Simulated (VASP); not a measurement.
# MgTaNO (an interface model) in VASP: relaxation of the atoms with PBEsol

Aim: the relaxation of the atoms of MgTaNO (an interface model) with PBEsol.

Program: VASP 6.6.1. These are calculated values, not measurements. Logs are shortened: lines on timing, memory, paths and dates and some standing lists are left out, and cuts for length are marked.

## Step 1: The structure

The cell holds a interface, 16 atoms: a = 2.975 Å, b = 2.975 Å, c = 27.500 Å, α = 90.00°, β = 90.00°, γ = 90.00°.

The cell was built by a generator and needn't be a form met in nature.

## Step 2: Relaxation of the atoms, PBEsol

INCAR

```
PREC     = Accurate       # precision mode
ENCUT    = 520            # plane-wave cutoff, eV
EDIFF    = 1E-7           # SCF threshold, eV
ISMEAR   = 1              # smearing method
SIGMA    = 0.1            # smearing width, eV
LREAL    = F              # projectors in reciprocal space
LASPH    = T              # aspherical terms in the spheres
NELM     = 120            # most SCF steps
ALGO     = Normal         # electronic algorithm
ISIF     = 2              # what is computed and relaxed
LWAVE    = F              # write WAVECAR
LCHARG   = F              # write CHGCAR
LDIPOL   = T            
IDIPOL   = 3            
DIPOL    = 0.5 0.5 0.495
GGA      = PS             # functional
IBRION   = 2              # ionic algorithm
NSW      = 90             # ionic steps
EDIFFG   = -0.02          # ionic threshold
KPAR     = 4
```

KPOINTS

```
Automatic mesh
0
Gamma
  11 11 1
```

POSCAR

```
MgTaNO
1.0
    2.9754204700      0.0000000000      0.0000000000
    0.0000000000      2.9754204700      0.0000000000
    0.0000000000      0.0000000000     27.4997168400
Mg O Ta N
4 4 4 4
Direct
    0.0000000000      0.0000000000      0.2181840600
    0.5000000000      0.5000000000      0.2946917600
    1.0000000000      1.0000000000      0.3711994600
    0.5000000000      0.5000000000      0.4477071600
    0.5000000000      0.5000000000      0.2181840600
    0.0000000000      1.0000000000      0.2946917600
    0.5000000000      0.5000000000      0.3711994600
    0.0000000000      1.0000000000      0.4477071600
    0.0000000000      0.0000000000      0.5313443800
    0.5000000000      0.5000000000      0.6148336900
    1.0000000000      0.0000000000      0.6983266300
    0.5000000000      0.5000000000      0.7818159400
    0.5000000000      0.5000000000      0.5313443800
    0.0000000000      0.0000000000      0.6148336900
    0.5000000000      0.5000000000      0.6983266300
    0.0000000000      0.0000000000      0.7818159400
```

Potentials or basis: VASP PAW PBE potentials, release 64 (Mg, O, Ta_pv, N).

Started as:

```bash
$ cat potpaw_PBE.64/Mg/POTCAR potpaw_PBE.64/O/POTCAR potpaw_PBE.64/Ta_pv/POTCAR potpaw_PBE.64/N/POTCAR > POTCAR
$ mpirun -np 4 vasp_std > vasp.out
```

OUTCAR:

```text
PREC = Accurate
   ENCUT = 520
   EDIFF = 1E-7
   ISMEAR = 1
   LREAL = F
   LASPH = T
   NELM = 120
   ISIF = 2
   GGA = PS
   IBRION = 2
   NSW = 90
   EDIFFG = -0.02

 ion  position               nearest neighbor table
   1  0.000  0.000  0.218-   5 2.10   5 2.10   5 2.10   5 2.10   6 2.10   2 2.98   2 2.98   2 2.98
                             2 2.98
   2  0.500  0.500  0.295-   6 2.10   6 2.10   6 2.10   6 2.10   7 2.10   5 2.10   3 2.98   3 2.98
                             1 2.98   3 2.98   1 2.98   1 2.98   3 2.98   1 2.98
   3  0.000  0.000  0.371-   7 2.10   7 2.10   7 2.10   7 2.10   8 2.10   6 2.10   4 2.98   4 2.98
                             2 2.98   4 2.98   2 2.98   2 2.98   4 2.98   2 2.98
   4  0.500  0.500  0.448-   8 2.10   8 2.10   8 2.10   8 2.10   7 2.10  13 2.30   3 2.98   3 2.98
                             3 2.98   3 2.98   9 3.12   9 3.12   9 3.12   9 3.12
   5  0.500  0.500  0.218-   1 2.10   1 2.10   1 2.10   1 2.10   2 2.10
   6  0.000  0.000  0.295-   2 2.10   2 2.10   2 2.10   2 2.10   3 2.10   1 2.10
   7  0.500  0.500  0.371-   3 2.10   3 2.10   3 2.10   3 2.10   4 2.10   2 2.10
   8  0.000  0.000  0.448-   4 2.10   4 2.10   4 2.10   4 2.10   3 2.10   9 2.30
   9  0.000  0.000  0.531-  13 2.10  13 2.10  13 2.10  13 2.10  14 2.30   8 2.30  10 3.11  10 3.11
                            10 3.11  10 3.11   4 3.12   4 3.12   4 3.12   4 3.12
  10  0.500  0.500  0.615-  14 2.10  14 2.10  14 2.10  14 2.10  13 2.30  15 2.30   9 3.11   9 3.11
                             9 3.11   9 3.11  11 3.11  11 3.11  11 3.11  11 3.11
  11  0.000  0.000  0.698-  15 2.10  15 2.10  15 2.10  15 2.10  16 2.30  14 2.30  12 3.11  12 3.11
                            12 3.11  12 3.11  10 3.11  10 3.11  10 3.11  10 3.11
  12  0.500  0.500  0.782-  16 2.10  16 2.10  16 2.10  16 2.10  15 2.30  11 3.11  11 3.11  11 3.11
                            11 3.11
  13  0.500  0.500  0.531-   9 2.10   9 2.10   9 2.10   9 2.10  10 2.30   4 2.30
  14  0.000  0.000  0.615-  10 2.10  10 2.10  10 2.10  10 2.10   9 2.30  11 2.30
  15  0.500  0.500  0.698-  11 2.10  11 2.10  11 2.10  11 2.10  12 2.30  10 2.30
  16  0.000  0.000  0.782-  12 2.10  12 2.10  12 2.10  12 2.10  11 2.30

  LATTYP: Found a simple tetragonal cell.
 ALAT       =     2.9754204700
 C/A-ratio  =     9.2422960443

  Lattice vectors:

 A1 = (   2.9754204700,   0.0000000000,   0.0000000000)
 A2 = (   0.0000000000,   2.9754204700,   0.0000000000)
 A3 = (   0.0000000000,   0.0000000000,  27.4997168400)

Analysis of symmetry for initial positions (statically):
=====================================================================
 Subroutine PRICEL returns:
 Original cell was already a primitive cell.

 Routine SETGRP: Setting up the symmetry group for a
 simple tetragonal supercell.

 Subroutine GETGRP returns: Found  8 space group operations
 (whereof  8 operations were pure point group operations)
[... 179 lines left out ...]

--------------------------------------- Ionic step        1  -------------------------------------------

 number of electron      95.9999989 magnetization

 Free energy of the ion-electron system (eV)
  ---------------------------------------------------
  ext. energy  EPLUGINS =         0.00000000
  ---------------------------------------------------
  free energy    TOTEN  =      -140.20825596 eV

  energy without entropy =     -140.20188341  energy(sigma->0) =     -140.20613177

------------------------ aborting loop because EDIFF is reached ----------------------------------------

  FORCE on cell =-STRESS in cart. coord.  units (eV):
  Direction    XX          YY          ZZ          XY          YZ          ZX
  --------------------------------------------------------------------------------------
  -------------------------------------------------------------------------------------
  Total       11.7976621     11.7976621     -5.6802747      0.0000000      0.0000000      0.0000000
  in kB       77.6393018     77.6393018    -37.3813521      0.0000000      0.0000000      0.0000000
  external PRESSURE =      39.2990838 kB  Pullay stress =       0.0000000 kB
[... 131 lines left out ...]
  FREE ENERGIE OF THE ION-ELECTRON SYSTEM (eV)
  ---------------------------------------------------
  free  energy   TOTEN  =      -141.0252439199 eV

  energy  without entropy=     -141.0239779874  energy(sigma->0) =     -141.02482194

 dipolmoment           0.000000      0.000000     -0.049938 electrons x Angstroem

[... ionic steps 4 to 23 ...]

--------------------------------------- Ionic step       24  -------------------------------------------

 number of electron      95.9999991 magnetization

------------------------ aborting loop because EDIFF is reached ----------------------------------------
[... 95 lines left out ...]
--------------------------------------- Ionic step       26  -------------------------------------------

 number of electron      95.9999991 magnetization

 dipolmoment           0.000000      0.000000      0.064866 electrons x Angstroem

 Free energy of the ion-electron system (eV)
  ---------------------------------------------------
  ext. energy  EPLUGINS =         0.00000000
  ---------------------------------------------------
  free energy    TOTEN  =      -141.59462664 eV

  energy without entropy =     -141.59381541  energy(sigma->0) =     -141.59435623

 E-fermi :   4.5044     XC(G=0):  -8.7099

 val. band max:        4.5041456038   @ k =   0.0909   0.0000   0.0000
 cond. band min:       4.5883765797   @ k =   0.0000   0.0000   0.0000
 fundamental gap:      0.0842309759
 Fermi energy:         4.5044220050

 k-point     1 :       0.0000    0.0000    0.0000
  band No.  band energies     occupation
      1     -31.5133      2.00000
      2     -31.3998      2.00000
      3     -31.0137      2.00000
      4     -31.0137      2.00000
      5     -30.9167      2.00000
      6     -30.9167      2.00000
[... 1249 lines left out ...]
     56       9.0345      0.00000
     57       9.1477      0.00000

------------------------ aborting loop because EDIFF is reached ----------------------------------------

 vacuum level on the upper side and lower side of the slab       (xc-potential included)         0.171        -1.196

  FORCE on cell =-STRESS in cart. coord.  units (eV):
  Direction    XX          YY          ZZ          XY          YZ          ZX
  --------------------------------------------------------------------------------------
  -------------------------------------------------------------------------------------
  Total       10.0268710     10.0268710     -0.1760228      0.0000000      0.0000000      0.0000000
  in kB       65.9858925     65.9858925     -1.1583898      0.0000000      0.0000000      0.0000000
  external PRESSURE =      43.6044651 kB  Pullay stress =       0.0000000 kB
[... 31 lines left out ...]
  FREE ENERGIE OF THE ION-ELECTRON SYSTEM (eV)
  ---------------------------------------------------
  free  energy   TOTEN  =      -141.5946266389 eV

  energy  without entropy=     -141.5938154108  energy(sigma->0) =     -141.59435623

 reached required accuracy - stopping structural energy minimisation

 vacuum level on the upper side and lower side of the slab         7.136         5.749
```

CONTCAR:

```text
MgTaNO
   1.00000000000000
     2.9754204700000000    0.0000000000000000    0.0000000000000000
     0.0000000000000000    2.9754204700000000    0.0000000000000000
     0.0000000000000000    0.0000000000000000   27.4997168400000014
  Mg              O               Ta              N
     4     4     4     4
Direct
     0.0000000000000000    0.0000000000000000    0.2198493468899249
     0.5000000000000000    0.5000000000000000    0.2956944078852820
     0.0000000000000000    0.0000000000000000    0.3727258272570512
     0.5000000000000000    0.5000000000000000    0.4492878027012813
     0.5000000000000000    0.5000000000000000    0.2192003693857037
     0.0000000000000000    0.0000000000000000    0.2969462356073311
[... 8 lines left out ...]
     0.5000000000000000    0.5000000000000000    0.6922451705675635
     0.0000000000000000    0.0000000000000000    0.7862764287472741

  0.00000000E+00  0.00000000E+00  0.00000000E+00
  0.00000000E+00  0.00000000E+00  0.00000000E+00
  0.00000000E+00  0.00000000E+00  0.00000000E+00
  0.00000000E+00  0.00000000E+00  0.00000000E+00
  0.00000000E+00  0.00000000E+00  0.00000000E+00
  0.00000000E+00  0.00000000E+00  0.00000000E+00
[... 8 lines left out ...]
  0.00000000E+00  0.00000000E+00  0.00000000E+00
  0.00000000E+00  0.00000000E+00  0.00000000E+00
```

Run time: 26 min. Hardware: 4 MPI ranks of Intel Xeon 6975P-C (Granite Rapids), shared host; peak memory 0.52 GiB.

Results:

| Quantity | Value |
| --- | --- |
| Free energy | -141.5946 eV |
| Energy gained by relaxing | 86.6 meV/atom |
| Ionic steps | 26 |
| Largest force after relaxing | 0.013 eV/Å |
| Band gap on the k mesh | none (metal or under the smearing width) |

Forces in eV/Å, atoms in the order of the input:
```
Mg   0.000  0.000 -0.002
Mg   0.000  0.000  0.005
Mg   0.000  0.000  0.000
Mg   0.000  0.000 -0.007
O    0.000  0.000  0.007
O    0.000  0.000  0.005
O    0.000  0.000  0.010
O    0.000  0.000 -0.006
Ta   0.000  0.000 -0.013
Ta   0.000  0.000 -0.007
Ta   0.000  0.000  0.008
Ta   0.000  0.000  0.012
N    0.000  0.000 -0.010
N    0.000  0.000 -0.003
N    0.000  0.000 -0.003
N    0.000  0.000  0.005
```

The path:
| step | energy change (eV) | largest force (eV/Å) | pressure (GPa) |
| --- | --- | --- | --- |
| 1 | 0.0000 | 2.5036 | 3.93 |
| 2 | -0.6789 | 1.6570 | 4.17 |
| 3 | -0.8170 | 1.7960 | 4.58 |
| 4 | -0.8250 | 2.0535 | 4.77 |
| 5 | -1.1010 | 1.8694 | 4.94 |
| 6 | -1.1010 | 1.8802 | 4.94 |
| 7 | -1.3243 | 0.8699 | 3.78 |
| 8 | -1.3294 | 0.8938 | 3.87 |
| 9 | -1.3632 | 0.2648 | 3.68 |
| 10 | -1.3632 | 0.2700 | 3.67 |
| 11 | -1.3704 | 0.1773 | 3.70 |
| 12 | -1.3735 | 0.1853 | 3.75 |
| 13 | -1.3775 | 0.1207 | 3.73 |
| 14 | -1.3798 | 0.0761 | 3.70 |
| 15 | -1.3808 | 0.0423 | 3.73 |
| 16 | -1.3810 | 0.0649 | 3.75 |
| 17 | -1.3818 | 0.0555 | 3.76 |
| 18 | -1.3825 | 0.0729 | 3.80 |
| 19 | -1.3833 | 0.0469 | 3.85 |
| 20 | -1.3843 | 0.0581 | 3.98 |
| 21 | -1.3843 | 0.0691 | 4.01 |
| 22 | -1.3850 | 0.0626 | 4.09 |
| 23 | -1.3857 | 0.0679 | 4.26 |
| 24 | -1.3862 | 0.0255 | 4.34 |
| 25 | -1.3862 | 0.0340 | 4.35 |
| 26 | -1.3864 | 0.0133 | 4.36 |

Final structure:
```
Mg O Ta N
1.0
     2.97542    0.00000    0.00000
     0.00000    2.97542    0.00000
     0.00000    0.00000   27.49972
Mg O Ta N
4 4 4 4
Direct
  0.00000 0.00000 0.21985
  0.50000 0.50000 0.29569
  0.00000 0.00000 0.37273
  0.50000 0.50000 0.44929
  0.50000 0.50000 0.21920
  0.00000 0.00000 0.29695
  0.50000 0.50000 0.37359
  0.00000 0.00000 0.45103
  0.00000 0.00000 0.53578
  0.50000 0.50000 0.60615
  0.00000 0.00000 0.70076
  0.50000 0.50000 0.77172
  0.50000 0.50000 0.52517
  0.00000 0.00000 0.61978
  0.50000 0.50000 0.69225
  0.00000 0.00000 0.78628
```

Levels at points of the mesh, in eV from the Fermi level:
```csv
k point,band 46,band 47,band 48,band 49,band 50,band 51
"(0.00, 0.00, 0.00)",-3.20,-3.07,-2.52,-0.88,-0.88,-0.21
```

Caveat: the PAW data sets were made with another functional, which shifts forces and pressure a little.
